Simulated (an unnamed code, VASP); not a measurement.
**TiTeS: VASP beside the unnamed code**

Aim: how closely do two programs agree when they are given the same cell, functional and k mesh? The cell is taken from a series of runs on this material, whose earlier steps may have relaxed, scaled, displaced or heated it; both programs get it as it stands.

Main program and level: unnamed code; plane waves, with VASP 6.6.1 beside it; PBEsol.

### Step 1. The structure

The cell holds 3 atoms: 1 Ti, 1 S and 1 Te. Its edges and angles: a = 3.697 Å, b = 3.565 Å, c = 30.000 Å, α = 90.0°, β = 90.0°, γ = 121.2°. Vacuum lies along c.

### Step 2. The unnamed code: zone-centre phonons, PBEsol

The unnamed code runs on its PAW soft_1 files.

Second derivatives magnify differences that forces hide, and they need a tight electronic threshold.

input.yaml

```yaml
crystal:
  lattice:
    - [3.6966466386, 0.0, 0.0]
    - [-1.8483233193, 3.0489427598, 0.0]
    - [0.0, 0.0, 30.0]
  atoms:
    - { symbol: Ti, position: [-0.0017673755, -0.003534751, 0.3398825491] }
    - { symbol: S, position: [0.3381514638, 0.6763029275, 0.3789881344] }
    - { symbol: Te, position: [0.6636159117, 0.3272318234, 0.2777959834] }
  periodic: [true, true, false]
kpoints:
  mp_grid: { grid: [15, 15, 1] }
hamiltonian:
  xc: pbesol
  pseudopotentials: { kind: paw, paw: { folder: soft_1 }, xc_functional: pbe }
scf:
  occupations: { method: methfessel_paxton, width: 0.2 }
output:
  eigenvalues: true
phonons:
  method: dfpt
```

On the command line:

```
$ dft run input.yaml --threads 4 --pin off --max-ram 16384MiB --backend cpu --events-out ev --progress --plain --runs-dir out
```

Numbers of over 12 decimals in the logs are rounded to 6 here.

Output:

```text
zone centre: on kpoints.mp_grid the ground state, and the responses unless they are solved on pairs of k-points, stand on 64 of the mesh's 225 k-points, reduced under 2 symmetry operations, with k and −k counted as one. Each operation leaves every solved displacement unchanged or reverses it
Engine: dft, aarch64-unknown-linux-gnu
Pseudopotentials: kind: paw
Pseudopotential: Ti, paw, valence charge 12, recommended cutoff 420 eV (normal), soft_1/Ti.paw
Pseudopotential: S, paw, valence charge 6, recommended cutoff 420 eV (normal), soft_1/S.paw
Pseudopotential: Te, paw, valence charge 16, recommended cutoff 420 eV (normal), soft_1/Te.paw
Functional definition: PBEsol
  exchange = pbesol_x
  correlation = pbesol_c
Crystal: 3 atoms, lattice volume = 338.126 Å³
Basis set: ecut = 420 eV, 6577 PW (Γ), exchange–correlation on 60×60×432 points (8 copies of the dense FFT grid, shifted against one another)
Bands: 21, of which v1, the nominal top of the filled ones, is band 17 counted from 1 (16 counted from 0)
Symmetry: 2 space group operations
k-points: 64 of 225 (time reversal used)
Non-local potential: Ti, projectors of the file, l = 0: 3, l = 1: 2, l = 2: 3, l = 3: 1
Non-local potential: S, projectors of the file, l = 0: 2, l = 1: 2, l = 2: 1
Non-local potential: Te, projectors of the file, l = 0: 2, l = 1: 2, l = 2: 2, l = 3: 1
PAW form: soft (Blöchl's): semilocal exchange-correlation on the pseudo side does not see the compensation charge
PAW frozen core: Ti, regenerated for the run's functional, and the local potential with it (the file was generated under x = pbe(κ = 0.804, μ = 0.219515), c = pbe(β = 0.066725))
PAW frozen core: S, regenerated for the run's functional, and the local potential with it (the file was generated under x = pbe(κ = 0.804, μ = 0.219515), c = pbe(β = 0.066725))
PAW frozen core: Te, regenerated for the run's functional, and the local potential with it (the file was generated under x = pbe(κ = 0.804, μ = 0.219515), c = pbe(β = 0.066725))
PAW one-centre angular grid: Ti, 590 points (default); XC on 64 Gauss nodes
PAW one-centre angular grid: S, 110 points (default); XC on 64 Gauss nodes
PAW one-centre angular grid: Te, 590 points (default); XC on 64 Gauss nodes
Initial density: superposition of atomic densities (neutral atoms: chi_scale 0, normalization atom)
Initial wavefunctions: pseudopotential atomic-orbital guess
Functional: x = pbesol(κ = 0.804, μ = 0.123457), c = pbesol(β = 0.046)
SCF iter   1: F=—  HF=-10264.074612 eV  |F-HF|=—  |Δ(HF+E_count)|=         —  Δρ=1.99e-2  dr2=2.65e0  ethr=3.10e-3  ⟨swp⟩=14.6  Hψ=11357  notcnv=0
preconditioner: auto → LDOS  [metal: Δε(μ)=0.023 eV  Ē_g=6.969 eV  σ=0.200 eV  W_gap=0.10  n_scr=16 (ndim 8)  ℏωp=8.1 eV  f_vac=0.756  D(μ)=1.08/eV (n_scr^D=6)  β→1.0]
SCF iter   2: F=—  HF=-10264.735379 eV  |F-HF|=—  |Δ(HF+E_count)|=   6.61e-1  S|Δr|=    0.00e0  Δρ=1.93e-2  dr2=9.40e0  ethr=3.10e-3  ⟨swp⟩=4.8  Hψ=4140  notcnv=0  recentre
SCF iter   3: F=—  HF=-10263.519604 eV  |F-HF|=—  |Δ(HF+E_count)|=    1.22e0  S|Δr|=    0.00e0  Δρ=5.93e-3  dr2=7.79e-1  ethr=3.10e-3  ⟨swp⟩=4.5  Hψ=4000  notcnv=0
SCF iter   4: F=—  HF=-10263.454226 eV  |F-HF|=—  |Δ(HF+E_count)|=   6.54e-2  S|Δr|=    0.00e0  Δρ=2.97e-3  dr2=4.27e-2  ethr=2.29e-3  ⟨swp⟩=1.8  Hψ=2050  notcnv=0
SCF iter   5: F=—  HF=-10263.451380 eV  |F-HF|=—  |Δ(HF+E_count)|=   2.85e-3  S|Δr|=    0.00e0  Δρ=6.98e-4  dr2=3.08e-3  ethr=1.26e-4  ⟨swp⟩=3.8  Hψ=3119  notcnv=0
SCF iter   6: F=—  HF=-10263.450721 eV  |F-HF|=—  |Δ(HF+E_count)|=   6.58e-4  S|Δr|=    0.00e0  Δρ=2.45e-4  dr2=1.56e-4  ethr=9.06e-6  ⟨swp⟩=3.0  Hψ=2648  notcnv=0
SCF iter   7: F=—  HF=-10263.450826 eV  |F-HF|=—  |Δ(HF+E_count)|=   1.04e-4  S|Δr|=    0.00e0  Δρ=9.80e-5  dr2=5.05e-5  ethr=4.58e-7  ⟨swp⟩=3.1  Hψ=3002  notcnv=0
SCF iter   8: F=—  HF=-10263.450818 eV  |F-HF|=—  |Δ(HF+E_count)|=   7.84e-6  S|Δr|=    0.00e0  Δρ=3.62e-5  dr2=7.08e-6  ethr=1.49e-7  ⟨swp⟩=2.7  Hψ=2186  notcnv=0
SCF iter   9: F=—  HF=-10263.450819 eV  |F-HF|=—  |Δ(HF+E_count)|=   8.72e-7  S|Δr|=    0.00e0  Δρ=6.14e-6  dr2=1.81e-7  ethr=2.08e-8  ⟨swp⟩=3.0  Hψ=2669  notcnv=0
SCF iter  10: F=—  HF=-10263.450881 eV  |F-HF|=—  |Δ(HF+E_count)|=   6.22e-5  S|Δr|=    0.00e0  Δρ=1.60e-6  dr2=3.46e-8  ethr=5.34e-10  ⟨swp⟩=3.4  Hψ=3005  notcnv=0
SCF iter  11: F=—  HF=-10263.450881 eV  |F-HF|=—  |Δ(HF+E_count)|=   4.23e-8  S|Δr|=    0.00e0  Δρ=5.15e-7  dr2=1.66e-9  ethr=1.02e-10  ⟨swp⟩=3.0  Hψ=2144  notcnv=0
SCF iter  12: F=—  HF=-10263.450881 eV  |F-HF|=—  |Δ(HF+E_count)|=   6.14e-9  S|Δr|=    0.00e0  Δρ=1.93e-7  dr2=1.33e-10  ethr=4.88e-12  ⟨swp⟩=3.2  Hψ=2412  notcnv=0
SCF iter  13: F=—  HF=-10263.450881 eV  |F-HF|=—  |Δ(HF+E_count)|=   1.98e-9  S|Δr|=    0.00e0  Δρ=4.12e-8  dr2=2.65e-11  ethr=1.00e-12  ⟨swp⟩=2.9  Hψ=2456  notcnv=0
SCF iter  14: F=-10263.450881 eV  HF=-10263.450881 eV  |F-HF|=2.18e-11  |Δ(HF+E_count)|=  4.11e-10  S|Δr|=    0.00e0  Δρ=1.57e-8  dr2=1.81e-12  ethr=1.00e-12  ⟨swp⟩=13.5  Hψ=9782  notcnv=0
SCF 1 converged in 14 iterations: F = -10263.450881 eV  dr2 = 1.81e-12
  greatest PAW one-centre occupation: 0.998 electrons in one spin orbital (limit 2), on the Ti atom at site 0 (counted from 0), in its partial waves of l = 0
DFPT response loops at Γ: preconditioner auto → none (partly filled bands, converged f_vac=0.765); β = 0.50; Broyden in place of MSR1
SCF converged after 14 iterations
Stability not checked: this state was not tested for a lower state beside it, because cold or Methfessel-Paxton smearing, or corrected tetrahedra, fill the levels in a way that the test cannot read (fill_not_monotonic; see scf.lower_state_search)
Free energy (F): -10263.450881 eV
Harris-Foulkes:  -10263.450881 eV  (|F-HF|=2.18e-11)
Internal energy: -10263.457605 eV  (E = F + TS)
E sigma→0 (E₀):  -10263.452562 eV
Entropy (-TS):   0.006724 eV (2.241 meV/atom)
Fermi energy:    -4.888032 eV
--- Per-component energies (eV) ---
  E_band       = -935.029927
  E_kinetic    = 557.574846
  E_local      = -58411.181072  (includes V_loc(G=0)·N_el)
  E_nonlocal   = 164.541036
  E_hartree    = 28830.975771
  E_xc         = -324.700698
  E_vxc        = -329.305217  (∫ρ·V_xc dr)
  E_paw        = -6202.663478  (= ΣΔE_a)
  E_vpaw       = -578.611020  (= ΣTr[D̂ρ^β])
  E_aug_tail   = 0.000009  (compensation charges beyond the density's cutoff)
  E_ewald      = 25121.419836
  E_core_change = 0.576145  (= ΣΔE_core)
  E_smearing   = 0.006724  (= −TS)
  E_closure    = -0.000000  (closes the sum)
  Σ components = -10263.450881   (vs F -10263.450881, Δ=0.00e0)
--- Band table (eV; the first three rows and the last of 64) ---
  k-point 0: bands = [... 13 lower, -8.0624, -6.9103, -4.8709, -4.6862, -4.2457, -3.8995, -3.8308, -1.5209]
  k-point 1: bands = [... 13 lower, -8.2218, -6.7867, -5.0606, -4.9068, -4.2457, -4.0902, -3.5691, -1.7074]
  k-point 2: bands = [... 13 lower, -8.2887, -6.5800, -5.6317, -5.3869, -4.4256, -3.8756, -3.4753, -2.1888]
  k-point 63: bands = [... 13 lower, -8.3868, -8.1536, -7.1130, -6.7305, -4.5416, -3.9336, -3.7607, -2.5785]
--- Phonons (Γ-DFPT): 9 representative perturbations + reference, on 64 of 225 k-points (Σ response iterations 41) ---
  k mesh reduced under 2 symmetry operations, with k and −k counted as one. Each operation leaves every solved displacement unchanged or reverses it
  ASR residual: 3.571e-5 → 0.000e0 eV/Å²; symmetrization residual: 2.552e-5 eV/Å²
  ASR residual per site (eV/Å²): 3.57e-5 2.23e-5 2.81e-5
  Γ frequencies (cm⁻¹): 0.00 0.00 0.00 114.96 118.40 202.24 253.10 254.33 348.29
  non-analytic LO–TO correction: not included (Born effective charges unavailable; polar crystals: no LO–TO splitting at Γ)
```

Run time: 2.9 min. Hardware: 4 threads of Arm Neoverse V1, shared host; peak memory 2 GiB.

The column dr2 measures how far the density is from self-consistency, as an energy; F and HF (Harris–Foulkes) agree once it is small.

(Part 1 of 2 ends here.)

[Lines on the potential files, build, host, timing and source positions are cut from VASP's logs without a mark.]

[Logs are printed without paths, hosts, clocks, repeated set-up lines and the standing remarks that a program may print on its own settings, such as how far it seeks lower states.]

[Hosts, paths, dates, database ids (printed as entryN), source tags and the programs' standing remarks are cut or masked in the printed files.]

[VASP runs that did not converge can be left out without a line of their own.]
